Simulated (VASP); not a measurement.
Consider the following.

```yaml
crystal:
  lattice:
    - [3.94530, 0.00000, 0.00000]
    - [0.00000, 3.94530, 0.00000]
    - [0.00000, 0.00000, 3.94530]
  atoms:
    - { symbol: Ti, position: [0.97465, 0.00000, 0.00000] }
    - { symbol: Pt, position: [0.00000, 0.50000, 0.50000] }
    - { symbol: Pt, position: [0.50000, 0.00000, 0.50000] }
    - { symbol: Pt, position: [0.50000, 0.50000, 0.00000] }
```

The numbers are results of PBE GGA, VASP's PBE PAW potentials (set 64) (plane waves; VASP 6.6.1), not measurements. Settings: 480 eV cut-off, 8×8×8 Γ-centred mesh, first-order Methfessel-Paxton smearing of 0.10 eV, potentials Ti_sv Pt.

Unless said otherwise, spin-orbit coupling is left out, though it shifts the bands of the heavy elements here.

Problem. Estimate the energy per atom (σ→0), largest force, band gap (on the k-mesh) with the smallest direct gap where there is one.

Solution. 
The band gap (on the k-mesh) is none (metal, semimetal or under 0.01 eV). The energy per atom (σ→0) is -7.383 eV/atom and the largest force comes out as 0.384 eV/Å.

The absolute energy has meaning only against runs of the same code, potentials and settings.

The compound is Pt3Ti in the L1_2 structure. This cell was strained or had an atom moved on purpose.
